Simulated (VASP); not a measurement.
# RPA total energies of KCl (Sylvite)

How do cheaper functionals compare with the RPA for KCl (Sylvite), and at what cost? The scan starts from a database cell, scaled to the smallest volume of the series. The cell is of the rock-salt type, one of the forms listed for this formula. The start is a cell from a database of measured crystal structures.

Main program and level: VASP 6.6.1; PBE; plane waves and PAW (K_sv_GW, Cl_GW), in the first sound run; inputs show where later runs differ.

### Step 1. Starting point

Symmetry: Fm-3m, No. 225, cubic system. Conventional cell: a = 6.164 Å, b = 6.164 Å, c = 6.164 Å, α = 90.00°, β = 90.00°, γ = 90.00°. Nearest to K lie 6 Cl at 3.08 Å. Cl has 6 K at 3.08 Å nearest. Farther neighbours and most contacts between anions are not listed.

Coordinates:

```
K Cl
1.0
     0.00000    3.08224    3.08224
     3.08224    0.00000    3.08224
     3.08224    3.08224    0.00000
K Cl
1 1
Direct
  0.00000 0.00000 0.00000
  0.50000 0.50000 0.50000
```

### Step 2. Orbitals, volume ratio 0.94

RPA gives no stress here, so the energy is scanned over volumes, at one cutoff and mesh. Volumes are given as ratios to a reference cell, and this first cell is that cell scaled to 0.94. Each point starts from PBE orbitals, tightly converged.

Input file INCAR:

```
SYSTEM = KCl
PREC = Accurate
ENCUT = 300
EDIFF = 1E-08
NELM = 100
ISMEAR = 0
SIGMA = 0.05
LREAL = .FALSE.
ALGO = Normal
GGA = PE
NBANDS = 14
LORBIT = 11
LWAVE = .TRUE.
LCHARG = .FALSE.
KPAR = 8
```

Input file POSCAR:

```
KCl
1.0
    0.0000000000      3.0822383035      3.0822383035
    3.0822383035      0.0000000000      3.0822383035
    3.0822383035      3.0822383035      0.0000000000
K Cl
1 1
Direct
    0.0000000000      0.0000000000      0.0000000000
    0.5000000000      0.5000000000      0.5000000000
```

Input file KPOINTS:

```
Automatic mesh
0
Gamma
4 4 4
0 0 0
```

The projector-augmented-wave data sets are K_sv_GW and Cl_GW (PBE family, release 64).

Run with:

```console
$ mpirun -np 8 vasp_std
```

Output:

```text
[banner, memory and clock lines left out]
running    8 mpi-ranks, on    1 nodes
 distrk:  each k-point on    1 cores,    8 groups
 distr:  one band on    1 cores,    1 groups

 POSCAR found type information on POSCAR K Cl
 POSCAR found :  2 types and       2 ions
|                                                                             |
|           W    W    AA    RRRRR   N    N  II  N    N   GGGG   !!!           |
|           W    W   A  A   R    R  NN   N  II  NN   N  G    G  !!!           |
|           W    W  A    A  R    R  N N  N  II  N N  N  G       !!!           |
|           W WW W  AAAAAA  RRRRR   N  N N  II  N  N N  G  GGG   !            |
|           WW  WW  A    A  R   R   N   NN  II  N   NN  G    G                |
|           W    W  A    A  R    R  N    N  II  N    N   GGGG   !!!           |
|                                                                             |
|     For optimal performance we recommend to set                             |
|       NCORE = 2 up to number-of-cores-per-socket                            |
|     NCORE specifies how many cores store one orbital (NPAR=cpu/NCORE).      |
|     This setting can greatly improve the performance of VASP for DFT.       |
|     The default, NCORE=1 might be grossly inefficient on modern             |
|     multi-core architectures or massively parallel machines. Do your        |
|     Unfortunately you need to use the default for GW and RPA                |
|     calculations (for HF NCORE is supported but not extensively tested      |
|     yet).                                                                   |
|                                                                             |

 LDA part: xc-table for (Slater+PW92), standard interpolation
 POSCAR, INCAR and KPOINTS ok, starting setup
 FFT: planning ... GRIDC
 FFT: planning ... GRID_SOFT
 FFT: planning ... GRID
 WAVECAR not read
 entering main loop
       N       E                     dE             d eps       ncg     rms          rms(c)
DAV:   1     0.119186453033E+03    0.11919E+03   -0.44789E+03   224   0.658E+02
DAV:   2    -0.208111981705E+01   -0.12127E+03   -0.11110E+03   358   0.279E+02
DAV:   3    -0.952742083843E+01   -0.74463E+01   -0.74031E+01   360   0.758E+01
DAV:   4    -0.970357026082E+01   -0.17615E+00   -0.17595E+00   304   0.108E+01
DAV:   5    -0.970848538536E+01   -0.49151E-02   -0.49132E-02   348   0.191E+00    0.347E+00
DAV:   6    -0.928368299342E+01    0.42480E+00   -0.58387E-01   322   0.505E+00    0.272E+00
DAV:   7    -0.923668372458E+01    0.46999E-01   -0.18325E-01   360   0.283E+00    0.142E+00
DAV:   8    -0.924055481532E+01   -0.38711E-02   -0.14398E-02   248   0.115E+00    0.154E-01
DAV:   9    -0.924127754687E+01   -0.72273E-03   -0.27256E-03   326   0.470E-01    0.826E-02
DAV:  10    -0.924139529585E+01   -0.11775E-03   -0.29297E-04   272   0.173E-01    0.185E-02
DAV:  11    -0.924139682580E+01   -0.15300E-05   -0.15791E-05   334   0.405E-02    0.958E-03
DAV:  12    -0.924139849689E+01   -0.16711E-05   -0.85494E-06   230   0.261E-02    0.115E-02
DAV:  13    -0.924139601984E+01    0.24771E-05   -0.27537E-06   310   0.126E-02    0.210E-03
DAV:  14    -0.924139586990E+01    0.14994E-06   -0.31616E-07   236   0.493E-03    0.107E-03
DAV:  15    -0.924139575691E+01    0.11298E-06   -0.60401E-08   330   0.191E-03    0.206E-04
DAV:  16    -0.924139576652E+01   -0.96022E-08   -0.29013E-09   166   0.484E-04
   1 F= -.92413958E+01 E0= -.92413958E+01  d E =-.220322E-12
 writing wavefunctions
```

Run time: 2.2 s. Hardware: 8 MPI ranks of Intel Xeon 6975P-C (Granite Rapids), shared host; peak memory 1.2 GiB.

Lines that name or quote the potential files are left out of all logs, and their timing lines are given in words.

From OUTCAR (step 2):

```text
ion  position               nearest neighbor table
   1  0.000  0.000  0.000-
   2  0.500  0.500  0.500-

  LATTYP: Found a face centered cubic cell.
 ALAT       =     6.1644766070

 Subroutine GETGRP returns: Found 48 space group operations
 (whereof 48 operations were pure point group operations)

The static configuration has the point symmetry O_h .

 Found      8 irreducible k-points:

   k-points           NKPTS =      8   k-points in BZ     NKDIM =      8   number of bands    NBANDS=     14

   dimension x,y,z NGX =    28 NGY =   28 NGZ =   28
   dimension x,y,z NGXF=    56 NGYF=   56 NGZF=   56

   ENCUT  =  300.0 eV  22.05 Ry    4.70 a.u.   6.16  6.16  6.16*2*pi/ulx,y,z

   NELECT =      16.0000    total number of electrons

 k-points in reciprocal lattice and weights: Automatic mesh
   0.00000000  0.00000000  0.00000000       0.016
   0.25000000  0.00000000  0.00000000       0.125
   0.50000000  0.00000000  0.00000000       0.062
   0.25000000  0.25000000  0.00000000       0.094
   0.50000000  0.25000000  0.00000000       0.375
  -0.25000000  0.25000000  0.00000000       0.188
   0.50000000  0.50000000  0.00000000       0.047
  -0.25000000  0.50000000  0.25000000       0.094

 average (electrostatic) potential at core
       1 -80.5323       2 -83.3871

 E-fermi :  -0.0651

 k-point     1 :       0.0000    0.0000    0.0000
  band No.  band energies     occupation
    ...
      4     -10.8161      2.00000
      5     -10.8161      2.00000
      6      -0.3024      2.00000
      7      -0.3024      2.00000
      8      -0.3024      2.00000
      9       5.1095      0.00000
     10       8.0941      0.00000
     11       8.0941      0.00000
     12       8.0941      0.00000
     13       8.9870      0.00000
    ...

 k-point     2 :       0.2500    0.0000    0.0000
  band No.  band energies     occupation
    ...
      4     -10.8214      2.00000
      5     -10.6698      2.00000
      6      -0.9511      2.00000
      7      -0.4988      2.00000
      8      -0.4988      2.00000
      9       6.4157      0.00000
     10       7.9310      0.00000
     11       8.8875      0.00000
     12       8.8875      0.00000
     13       9.8585      0.00000
    ...

 k-point     3 :       0.5000    0.0000    0.0000
  band No.  band energies     occupation
    ...
      4     -10.8267      2.00000
      5     -10.5365      2.00000
      6      -1.4670      2.00000
      7      -0.6805      2.00000
      8      -0.6805      2.00000
      9       7.4577      0.00000
     10       8.5458      0.00000
     11      10.3962      0.00000
     12      10.3962      0.00000
     13      11.2620      0.00000
    ...

  Total        0.6827569      0.6827569      0.6827569      0.0000000     -0.0000000      0.0000000
  in kB       18.6787609     18.6787609     18.6787609      0.0000000     -0.0000000      0.0000000
  external PRESSURE =      18.6787609 kB  Pullay stress =       0.0000000 kB

  energy-cutoff  :      300.00
  volume of cell :       58.56
      direct lattice vectors                 reciprocal lattice vectors
     0.000000000  3.082238304  3.082238304    -0.162219774  0.162219774  0.162219774
     3.082238304  0.000000000  3.082238304     0.162219774 -0.162219774  0.162219774
     3.082238304  3.082238304  0.000000000     0.162219774  0.162219774 -0.162219774

 POSITION                                       TOTAL-FORCE (eV/Angst)
 -----------------------------------------------------------------------------------
      0.00000      0.00000      0.00000         0.000000     -0.000000     -0.000000
      3.08224      3.08224      3.08224        -0.000000      0.000000      0.000000
 -----------------------------------------------------------------------------------
    total drift:                                0.000000      0.000000      0.000000

  FREE ENERGIE OF THE ION-ELECTRON SYSTEM (eV)
  ---------------------------------------------------
  free  energy   TOTEN  =        -9.2413957665 eV

  energy  without entropy=       -9.2413957665  energy(sigma->0) =       -9.24139577

 total charge
# of ion       s       p       d       tot
------------------------------------------
    1        2.139   5.853   0.069   8.061
    2        1.574   3.539   0.001   5.114
--------------------------------------------------
tot          3.713   9.392   0.071  13.175

[... 3 further parts left out ...]
```

The gap is read on the k-mesh alone, so it is an upper bound where the band edges lie off the mesh.

A gap read on the k-mesh alone can miss the band edges.

This step gave:

| Property | Result |
| --- | --- |
| free energy (TOTEN) | -9.241 eV |
| Fermi energy | -0.0651 eV |
| pressure | 1.868 GPa |
| gap on the k-mesh | 5.412 eV |
| least direct gap on the k-mesh | 5.412 eV |

### Step 3. Exact exchange, volume ratio 0.94

This step: Hartree-Fock energy on PBE orbitals; plane waves and PAW (K_sv_GW, Cl_GW) (VASP 6.6.1).

The Hartree-Fock energy is evaluated once on these orbitals (ALGO = Eigenval, NELM = 1), without letting them relax. It uses the mesh of the correlation step, and the total energy is their sum.

Input file INCAR:

```
SYSTEM = KCl
PREC = Accurate
ENCUT = 300
ISMEAR = 0
SIGMA = 0.05
LREAL = .FALSE.
GGA = PE
NBANDS = 14
ALGO = Eigenval
NELM = 1
LHFCALC = .TRUE.
AEXX = 1
ALDAC = 0
AGGAC = 0
PRECFOCK = Normal
LWAVE = .FALSE.
LCHARG = .FALSE.
```

POSCAR is that of step 2.

KPOINTS is that of step 2.

The run starts from files that an earlier step left in the folder.

Run with:

```console
$ mpirun -np 8 vasp_std
```

Output:

```text
[banner, memory and clock lines left out]
running    8 mpi-ranks, on    1 nodes
 distrk:  each k-point on    8 cores,    1 groups
 distr:  one band on    1 cores,    8 groups

 POSCAR found type information on POSCAR K Cl
 POSCAR found :  2 types and       2 ions
 [... a notice as in an earlier step ...]

 LDA part: xc-table for (Slater+PW92), standard interpolation
|                                                                             |
|           W    W    AA    RRRRR   N    N  II  N    N   GGGG   !!!           |
|           W    W   A  A   R    R  NN   N  II  NN   N  G    G  !!!           |
|           W    W  A    A  R    R  N N  N  II  N N  N  G       !!!           |
|           W WW W  AAAAAA  RRRRR   N  N N  II  N  N N  G  GGG   !            |
|           WW  WW  A    A  R   R   N   NN  II  N   NN  G    G                |
|           W    W  A    A  R    R  N    N  II  N    N   GGGG   !!!           |
|                                                                             |
|     The number of bands has been changed from the values supplied in        |
|     The orbitals not found in the WAVECAR file will be initialized with     |
|     random numbers, which is usually adequate. For correlated               |
|     calculations, however, you should redo the groundstate calculation.     |
|     I found NBANDS = 14. Now, NBANDS = 16.                                  |
|                                                                             |

 found WAVECAR, reading the header
  number of bands has changed, file:    14 present:    16
  trying to continue reading WAVECAR, but it might fail
 POSCAR, INCAR and KPOINTS ok, starting setup
 FFT: planning ... GRIDC
 FFT: planning ... GRID_SOFT
 FFT: planning ... GRID
 reading WAVECAR
 random initialization beyond band           14
 the WAVECAR file was read successfully
 initial charge from wavefunction
 entering main loop
       N       E                     dE             d eps       ncg     rms          rms(c)
EIG:   1    -0.145138700460E+02   -0.14514E+02    0.00000E+00     0   0.000E+00
   1 F= -.14513870E+02 E0= -.14513870E+02  d E =-.107249E-16
```

It took 3.8 s on 8 MPI ranks; peak memory 0.85 GiB.

From OUTCAR (step 3):

```text
The static configuration has the point symmetry O_h .

 Found      8 irreducible k-points:

   k-points           NKPTS =      8   k-points in BZ     NKDIM =     64   number of bands    NBANDS=     16

   NELECT =      16.0000    total number of electrons

  exchange ACFDT corr.  =        -0.00000000  see jH, gK, PRB 81, 115126

 E-fermi :  -0.0176

 k-point     1 :       0.0000    0.0000    0.0000
  band No.  band energies     occupation
    ...
      4     -17.6738      2.00000
      5     -17.6738      2.00000
      6      -4.7426      2.00000
      7      -4.7426      2.00000
      8      -4.7426      2.00000
      9       8.9095      0.00000
     10      13.0973      0.00000
     11      13.0973      0.00000
     12      13.0973      0.00000
     13      14.6468      0.00000
    ...

 k-point     2 :       0.2500    0.0000    0.0000
  band No.  band energies     occupation
    ...
      4     -17.6740      2.00000
      5     -17.6133      2.00000
      6      -5.5247      2.00000
      7      -4.9835      2.00000
      8      -4.9835      2.00000
      9      10.3818      0.00000
     10      12.5952      0.00000
     11      14.1567      0.00000
     12      14.1567      0.00000
     13      15.7499      0.00000
    ...

 POSITION                                       TOTAL-FORCE (eV/Angst)
 -----------------------------------------------------------------------------------
      0.00000      0.00000      0.00000        -0.000000     -0.000000     -0.000000
      3.08224      3.08224      3.08224         0.000000      0.000000      0.000000
 -----------------------------------------------------------------------------------
    total drift:                                0.000000      0.000000     -0.000001

  FREE ENERGIE OF THE ION-ELECTRON SYSTEM (eV)
  ---------------------------------------------------
  free  energy   TOTEN  =       -14.5138700460 eV

  energy  without entropy=      -14.5138700460  energy(sigma->0) =      -14.51387005

[... 7 parts as in an earlier step ...]

[... 5 further parts left out ...]
```

The k-mesh is coarse for unscreened exact exchange, which converges slowly with it.

Numbers from this step:

```yaml
free_energy_toten: -14.51 eV
```

The Hartree-Fock energy on these orbitals is -7.2569 eV an atom.

### Step 4. Empty bands, volume ratio 0.94

This step: PBE; plane waves and PAW (K_sv_GW, Cl_GW) (VASP 6.6.1).

The next step needs empty bands that the ground-state run didn't converge, so the Hamiltonian is diagonalised exactly for NBANDS bands, in a single step. LOPTICS writes the k-derivatives of the orbitals (WAVEDER), which give the long-wavelength limit of the screening.

Input file INCAR:

```
SYSTEM = KCl
PREC = Accurate
ENCUT = 300
ISMEAR = 0
SIGMA = 0.05
LREAL = .FALSE.
GGA = PE
NBANDS = 696
ALGO = Exact
NELM = 1
LWAVE = .TRUE.
LCHARG = .FALSE.
LOPTICS = .TRUE.
NEDOS = 1000
CSHIFT = 0.1
```

POSCAR is that of step 3.

KPOINTS is that of step 3.

Run with:

```console
$ mpirun -np 8 vasp_std
```

Output:

```text
[banner, memory and clock lines left out]
running    8 mpi-ranks, on    1 nodes
 distrk:  each k-point on    8 cores,    1 groups
 distr:  one band on    1 cores,    8 groups

 POSCAR found type information on POSCAR K Cl
 POSCAR found :  2 types and       2 ions
 [... a notice as in an earlier step ...]

 LDA part: xc-table for (Slater+PW92), standard interpolation
 found WAVECAR, reading the header
  number of bands has changed, file:    14 present:   696
  trying to continue reading WAVECAR, but it might fail
 POSCAR, INCAR and KPOINTS ok, starting setup
 FFT: planning ... GRIDC
 FFT: planning ... GRID_SOFT
 FFT: planning ... GRID
 reading WAVECAR
 random initialization beyond band           14
 the WAVECAR file was read successfully
 initial charge from wavefunction
 entering main loop
       N       E                     dE             d eps       ncg     rms          rms(c)
DIA:   1    -0.924139579567E+01   -0.92414E+01    0.00000E+00     0   0.000E+00
   1 F= -.92413958E+01 E0= -.92413958E+01  d E =-.116933E-31
 writing wavefunctions
 optical routines
 imaginary and real dielectric function
 recalculating local potential from charge density
 direction            1
 direction            2
 direction            3
```

The job ended after 3 s (8 MPI ranks; peak memory 1 GiB; 19 s of CPU time).

OUTCAR, selected parts (step 4):

```text
The static configuration has the point symmetry O_h .

 Found      8 irreducible k-points:

   k-points           NKPTS =      8   k-points in BZ     NKDIM =      8   number of bands    NBANDS=    696

   NELECT =      16.0000    total number of electrons

 E-fermi :   0.1066

 k-point     2 :       0.2500    0.0000    0.0000
  band No.  band energies     occupation
    ...
      4     -10.8215      2.00000
      5     -10.6698      2.00000
      6      -0.9511      2.00000
      7      -0.4987      2.00000
      8      -0.4987      2.00000
      9       6.4157      0.00000
     10       7.9310      0.00000
     11       8.8875      0.00000
     12       8.8875      0.00000
     13       9.8585      0.00000
    ...

 k-point     3 :       0.5000    0.0000    0.0000
  band No.  band energies     occupation
    ...
      4     -10.8267      2.00000
      5     -10.5365      2.00000
      6      -1.4670      2.00000
      7      -0.6804      2.00000
      8      -0.6804      2.00000
      9       7.4577      0.00000
     10       8.5458      0.00000
     11      10.3962      0.00000
     12      10.3962      0.00000
     13      11.2620      0.00000
    ...

  Total        0.6823693      0.6823693      0.6823693     -0.0000000      0.0000000     -0.0000000
  in kB       18.6681560     18.6681560     18.6681560     -0.0000000      0.0000000     -0.0000000
  external PRESSURE =      18.6681560 kB  Pullay stress =       0.0000000 kB

 POSITION                                       TOTAL-FORCE (eV/Angst)
 -----------------------------------------------------------------------------------
      0.00000      0.00000      0.00000         0.000000      0.000000      0.000000
      3.08224      3.08224      3.08224        -0.000000     -0.000000     -0.000000
 -----------------------------------------------------------------------------------
    total drift:                                0.000000      0.000000      0.000000

  FREE ENERGIE OF THE ION-ELECTRON SYSTEM (eV)
  ---------------------------------------------------
  free  energy   TOTEN  =        -9.2413957957 eV

  energy  without entropy=       -9.2413957957  energy(sigma->0) =       -9.24139580

 plasma frequency squared (from intraband transitions) (eV^2)
  --------------------------------------------------------------------------------------
       0.000       0.000       0.000
       0.000       0.000       0.000
       0.000       0.000       0.000

[... 8 parts as in an earlier step ...]

[... 4 further parts left out ...]
```

WAVECAR now holds 696 bands for 16 electrons. Its independent-particle dielectric tensor has xx, yy, zz = 2.6, 2.6, 2.6 on this mesh, which isn't tested for convergence in mesh or bands and lacks local fields.

(Continued in part 2 of 6.)

[Lines on the potential files, build, host, timing and source positions are cut from VASP's logs without a mark.]

[Logs are printed without paths, hosts, clocks, repeated set-up lines and the standing remarks that a program may print on its own settings, such as how far it seeks lower states.]

[Hosts, paths, dates, database ids (printed as entryN), source tags and the programs' standing remarks are cut or masked in the printed files.]

[Pressures printed for these runs are not shown converged in the cutoff: they can be off by several GPa and have the wrong sign.]
